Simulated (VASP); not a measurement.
All values below come from PBE GGA, VASP's PBE PAW potentials (set 64) (plane waves; VASP 6.6.1).

VASP ran on this input.

### POSCAR
```
SiC(110) slab
1
    4.3793276867     0.0000000000     0.0000000000
    0.0000000000     3.0966527403    -0.0000000000
   -0.0000000000    -0.0000000000    30.5497560274
Si C
10 10
Direct
  0.0000000000   0.0000000000   0.7280700000
  0.5000000000   0.5000000000   0.6773870000
  0.0000000000   0.0000000000   0.6267050000
  0.5000000000   0.5000000000   0.5760230000
  0.0000000000   0.0000000000   0.5253410000
  0.5000000000   0.5000000000   0.4746590000
  0.0000000000   0.0000000000   0.4239770000
  0.5000000000   0.5000000000   0.3732950000
  0.0000000000   0.0000000000   0.3226130000
  0.5000000000   0.5000000000   0.2719300000
  0.2500000000   0.0000000000   0.6773870000
  0.7500000000   0.5000000000   0.7280700000
  0.2500000000   0.0000000000   0.5760230000
  0.7500000000   0.5000000000   0.6267050000
  0.2500000000   0.0000000000   0.4746590000
  0.7500000000   0.5000000000   0.5253410000
  0.2500000000   0.0000000000   0.3732950000
  0.7500000000   0.5000000000   0.4239770000
  0.2500000000   0.0000000000   0.2719300000
  0.7500000000   0.5000000000   0.3226130000
```

INCAR:
```
ALGO  =  Normal
DIPOL  =  0.5 0.5 0.5
EDIFF  =  1E-5
EDIFFG  =  -0.03
ENCUT  =  450
GGA  =  PE
IBRION  =  2
IDIPOL  =  3
ISIF  =  2
ISMEAR  =  0
LASPH  =  T
LCHARG  =  F
LDIPOL  =  T
LREAL  =  Auto
LWAVE  =  T
NELM  =  100
NELMIN  =  4
NSW  =  50
PREC  =  Normal
SIGMA  =  0.05
SYSTEM  =  SiC(110) slab
```

File KPOINTS:
```
Regular mesh
0
gamma
  5 7 1
```

POTCAR, in this order: Si C (PBE.64 set). Program: vasp_std.

The run wrote:

### OUTCAR
```
 ion  position               nearest neighbor table
   1  0.000  0.000  0.728-  12 1.90  12 1.90  11 1.90   2 3.10   2 3.10   2 3.10   2 3.10   3 3.10
  LATTYP: Found a simple orthorhombic cell.
 ALAT       =     3.0966527403
 B/A-ratio  =     1.4142133633
 C/A-ratio  =     9.8654122982
 Subroutine PRICEL returns:
 Original cell was already a primitive cell.
 Subroutine GETGRP returns: Found  4 space group operations
The static configuration has the point symmetry C_1h.
 The point group associated with its full space group is C_2v.
The dynamic configuration has the point symmetry C_1h.
 Subroutine INISYM returns: Found  4 space group operations
 Subroutine IBZKPT returns following result:
 Found     12 irreducible k-points:

 Following reciprocal coordinates:
            Coordinates               Weight
  0.000000  0.000000  0.000000      1.000000
  0.200000  0.000000  0.000000      2.000000
  0.400000  0.000000  0.000000      2.000000
  0.000000  0.142857  0.000000      2.000000
  0.200000  0.142857  0.000000      4.000000
  0.400000  0.142857  0.000000      4.000000
  0.000000  0.285714  0.000000      2.000000
...
```

File OSZICAR:
```
...
DAV:   2    -0.145692419171E+03    0.23756E-03   -0.70438E-03  1528   0.472E-01    0.951E-02
DAV:   3    -0.145692434017E+03   -0.14846E-04   -0.22188E-03  1608   0.209E-01    0.545E-02
DAV:   4    -0.145692418483E+03    0.15533E-04   -0.24948E-04  1533   0.668E-02    0.358E-02
DAV:   5    -0.145692421055E+03   -0.25715E-05   -0.98991E-05  1453   0.434E-02
   7 F= -.14569242E+03 E0= -.14569242E+03  d E =-.314655E-01
       N       E                     dE             d eps       ncg     rms          rms(c)
DAV:   1    -0.145702233968E+03   -0.98155E-02   -0.19194E+00  1230   0.647E+00    0.369E-01
DAV:   2    -0.145702540512E+03   -0.30654E-03   -0.32482E-02  1536   0.836E-01    0.171E-01
DAV:   3    -0.145701778641E+03    0.76187E-03   -0.34791E-03  1536   0.323E-01    0.920E-02
DAV:   4    -0.145701774802E+03    0.38393E-05   -0.18558E-03  1592   0.182E-01    0.518E-02
DAV:   5    -0.145701770213E+03    0.45888E-05   -0.17011E-04  1616   0.544E-02    0.349E-02
DAV:   6    -0.145701772412E+03   -0.21988E-05   -0.60915E-05  1488   0.300E-02
   8 F= -.14570177E+03 E0= -.14570177E+03  d E =-.935136E-02
       N       E                     dE             d eps       ncg     rms          rms(c)
DAV:   1    -0.145701771161E+03   -0.94808E-06   -0.35449E-05  1120   0.261E-02    0.535E-03
DAV:   2    -0.145701771171E+03   -0.97571E-08   -0.26347E-06   744   0.768E-03    0.271E-03
DAV:   3    -0.145701771292E+03   -0.12148E-06   -0.11969E-06   711   0.503E-03    0.960E-04
DAV:   4    -0.145701771430E+03   -0.13740E-06   -0.36857E-07   711   0.299E-03
   9 F= -.14570177E+03 E0= -.14570177E+03  d E =-.935037E-02
       N       E                     dE             d eps       ncg     rms          rms(c)
DAV:   1    -0.145705877868E+03   -0.41066E-02   -0.56335E-01  1224   0.349E+00    0.199E-01
DAV:   2    -0.145706610866E+03   -0.73300E-03   -0.13747E-02  1568   0.494E-01    0.114E-01
DAV:   3    -0.145706412441E+03    0.19843E-03   -0.73933E-04  1592   0.131E-01    0.689E-02
DAV:   4    -0.145706364220E+03    0.48221E-04   -0.50425E-04  1496   0.895E-02    0.234E-02
DAV:   5    -0.145706364512E+03   -0.29181E-06   -0.52472E-05  1232   0.337E-02
  10 F= -.14570636E+03 E0= -.14570636E+03  d E =-.459308E-02
       N       E                     dE             d eps       ncg     rms          rms(c)
DAV:   1    -0.145706556561E+03   -0.19234E-03   -0.37562E-02  1248   0.903E-01    0.536E-02
DAV:   2    -0.145706623639E+03   -0.67079E-04   -0.10029E-03  1608   0.132E-01    0.299E-02
DAV:   3    -0.145706609464E+03    0.14175E-04   -0.43003E-05  1328   0.338E-02    0.181E-02
DAV:   4    -0.145706608029E+03    0.14351E-05   -0.48069E-05  1368   0.272E-02
  11 F= -.14570661E+03 E0= -.14570661E+03  d E =-.483660E-02
       N       E                     dE             d eps       ncg     rms          rms(c)
DAV:   1    -0.145708861219E+03   -0.22518E-02   -0.37480E-01  1224   0.283E+00    0.146E-01
DAV:   2    -0.145709133653E+03   -0.27243E-03   -0.67656E-03  1549   0.342E-01    0.783E-02
DAV:   3    -0.145709021805E+03    0.11185E-03   -0.34964E-04  1608   0.928E-02    0.484E-02
DAV:   4    -0.145709009658E+03    0.12147E-04   -0.21272E-04  1509   0.595E-02    0.169E-02
DAV:   5    -0.145709012791E+03   -0.31329E-05   -0.27749E-05  1112   0.254E-02
  12 F= -.14570901E+03 E0= -.14570901E+03  d E =-.240476E-02
       N       E                     dE             d eps       ncg     rms          rms(c)
DAV:   1    -0.145709393003E+03   -0.38334E-03   -0.89479E-02  1224   0.139E+00    0.716E-02
DAV:   2    -0.145709466714E+03   -0.73711E-04   -0.16197E-03  1560   0.167E-01    0.377E-02
DAV:   3    -0.145709441354E+03    0.25360E-04   -0.82490E-05  1576   0.458E-02    0.235E-02
DAV:   4    -0.145709439421E+03    0.19335E-05   -0.49483E-05  1359   0.287E-02
  13 F= -.14570944E+03 E0= -.14570944E+03  d E =-.283139E-02
       N       E                     dE             d eps       ncg     rms          rms(c)
DAV:   1    -0.145711574113E+03   -0.21328E-02   -0.43548E-01  1224   0.306E+00    0.153E-01
DAV:   2    -0.145711920761E+03   -0.34665E-03   -0.78906E-03  1605   0.365E-01    0.841E-02
DAV:   3    -0.145711797602E+03    0.12316E-03   -0.48489E-04  1525   0.101E-01    0.516E-02
DAV:   4    -0.145711770448E+03    0.27155E-04   -0.21832E-04  1512   0.572E-02    0.200E-02
DAV:   5    -0.145711772004E+03   -0.15561E-05   -0.23321E-05  1160   0.255E-02
  14 F= -.14571177E+03 E0= -.14571177E+03  d E =-.233258E-02
       N       E                     dE             d eps       ncg     rms          rms(c)
DAV:   1    -0.145712275357E+03   -0.50491E-03   -0.37774E-01  1224   0.285E+00    0.143E-01
DAV:   2    -0.145712594957E+03   -0.31960E-03   -0.68394E-03  1613   0.339E-01    0.768E-02
DAV:   3    -0.145712492039E+03    0.10292E-03   -0.41348E-04  1493   0.933E-02    0.472E-02
DAV:   4    -0.145712469978E+03    0.22061E-04   -0.18898E-04  1520   0.534E-02    0.183E-02
DAV:   5    -0.145712471415E+03   -0.14374E-05   -0.19902E-05  1128   0.237E-02
  15 F= -.14571247E+03 E0= -.14571247E+03  d E =-.303199E-02
       N       E                     dE             d eps       ncg     rms          rms(c)
DAV:   1    -0.145713417374E+03   -0.94740E-03   -0.34809E-01  1224   0.274E+00    0.134E-01
DAV:   2    -0.145713764232E+03   -0.34686E-03   -0.62578E-03  1500   0.335E-01    0.742E-02
DAV:   3    -0.145713662062E+03    0.10217E-03   -0.27523E-04  1576   0.102E-01    0.456E-02
DAV:   4    -0.145713649998E+03    0.12064E-04   -0.30208E-04  1544   0.800E-02    0.149E-02
DAV:   5    -0.145713652783E+03   -0.27851E-05   -0.56060E-05  1213   0.355E-02
  16 F= -.14571365E+03 E0= -.14571365E+03  d E =-.118137E-02
       N       E                     dE             d eps       ncg     rms          rms(c)
DAV:   1    -0.145713694500E+03   -0.44502E-04   -0.10559E-02  1236   0.478E-01    0.269E-02
DAV:   2    -0.145713709406E+03   -0.14907E-04   -0.20395E-04  1541   0.588E-02    0.139E-02
DAV:   3    -0.145713706621E+03    0.27852E-05   -0.61285E-06   968   0.187E-02    0.803E-03
DAV:   4    -0.145713707233E+03   -0.61173E-06   -0.11736E-05   759   0.166E-02
  17 F= -.14571371E+03 E0= -.14571371E+03  d E =-.123582E-02
       N       E                     dE             d eps       ncg     rms          rms(c)
DAV:   1    -0.145713644027E+03    0.62594E-04   -0.42156E-02  1224   0.955E-01    0.475E-02
DAV:   2    -0.145713688479E+03   -0.44452E-04   -0.77821E-04  1533   0.117E-01    0.260E-02
DAV:   3    -0.145713676018E+03    0.12461E-04   -0.28049E-05  1184   0.344E-02    0.159E-02
DAV:   4    -0.145713675036E+03    0.98238E-06   -0.41781E-05  1448   0.305E-02
  18 F= -.14571368E+03 E0= -.14571368E+03  d E =-.120362E-02
       N       E                     dE             d eps       ncg     rms          rms(c)
DAV:   1    -0.145713704779E+03   -0.28761E-04   -0.23996E-02  1230   0.721E-01    0.333E-02
DAV:   2    -0.145713724885E+03   -0.20106E-04   -0.42008E-04  1517   0.881E-02    0.196E-02
DAV:   3    -0.145713717477E+03    0.74085E-05   -0.19879E-05  1072   0.273E-02    0.121E-02
DAV:   4    -0.145713715762E+03    0.17148E-05   -0.21739E-05   917   0.232E-02
  19 F= -.14571372E+03 E0= -.14571372E+03  d E =-.124435E-02
       N       E                     dE             d eps       ncg     rms          rms(c)
DAV:   1    -0.145714073187E+03   -0.35571E-03   -0.34376E-02  1230   0.857E-01    0.518E-02
DAV:   2    -0.145714084246E+03   -0.11059E-04   -0.77124E-04  1520   0.118E-01    0.271E-02
DAV:   3    -0.145714070109E+03    0.14137E-04   -0.76881E-05  1522   0.381E-02    0.157E-02
DAV:   4    -0.145714067101E+03    0.30083E-05   -0.20527E-05   981   0.186E-02
  20 F= -.14571407E+03 E0= -.14571407E+03  d E =-.351339E-03
```

**OUTCAR**
```
------------------------ aborting loop because EDIFF is reached ----------------------------------------
  FORCE on cell =-STRESS in cart. coord.  units (eV):
  Direction    XX          YY          ZZ          XY          YZ          ZX
  --------------------------------------------------------------------------------------
  Total        1.4503712      0.9721328     -0.8877856      0.0000000      0.0000000      0.0000000
  in kB        5.6089563      3.7594862     -3.4332938      0.0000000      0.0000000      0.0000000
  external PRESSURE =       1.9783829 kB  Pullay stress =       0.0000000 kB
  volume of cell :      414.29
      direct lattice vectors                 reciprocal lattice vectors
     4.379327687  0.000000000  0.000000000     0.228345552  0.000000000  0.000000000
     0.000000000  3.096652740  0.000000000     0.000000000  0.322929332  0.000000000
     0.000000000  0.000000000 30.549756027     0.000000000  0.000000000  0.032733486
  FREE ENERGIE OF THE ION-ELECTRON SYSTEM (eV)
  ---------------------------------------------------
  free  energy   TOTEN  =      -145.7140671007 eV

  energy  without entropy=     -145.7140671007  energy(sigma->0) =     -145.71406710

 reached required accuracy - stopping structural energy minimisation
```
(Selected blocks of OUTCAR.)

**CONTCAR**
```
SiC(110) slab
   1.00000000000000
     4.3793276866999999    0.0000000000000000    0.0000000000000000
     0.0000000000000000    3.0966527403000002    0.0000000000000000
     0.0000000000000000    0.0000000000000000   30.5497560274000008
  Si              C
    10    10
Direct
     0.9547751260969524    0.0000000000000000    0.7200977074910484
     0.5044575373164768    0.5000000000000000    0.6794141198357834
     0.0017505726189327    0.0000000000000000    0.6265705334139349
     0.5047180389936365    0.5000000000000000    0.5762539706039886
     0.0039385818713317    0.0000000000000000    0.5253774166218058
     0.5039385818713314    0.5000000000000000    0.4746225833781942
     0.0047180389936367    0.0000000000000000    0.4237460293960115
     0.5017505726189325    0.5000000000000000    0.3734294665860651
     0.0044575373164768    0.0000000000000000    0.3205858801642169
     0.4547751260969525    0.5000000000000000    0.2799022925089518
     0.2603148626560788    0.0000000000000000    0.6781853837675952
     0.7604380301618466    0.5000000000000000    0.7280412993201041
     0.2543111607356719    0.0000000000000000    0.5762108713974257
     0.7513097334655144    0.5000000000000000    0.6270607964726872
     0.2539863560835581    0.0000000000000000    0.4746652756984464
     0.7539863560835584    0.5000000000000000    0.5253347243015535
     0.2513097334655141    0.0000000000000000    0.3729392035273130
     0.7543111607356719    0.5000000000000000    0.4237891286025743
     0.2604380301618469    0.0000000000000000    0.2719587006798959
     0.7603148626560787    0.5000000000000000    0.3218146162324049
```

At this cut-off the stress carries a Pulay error, which pulls relaxed volumes low.

The cell is a thin slab with vacuum, built from SiC (zinc blende): (110) face.
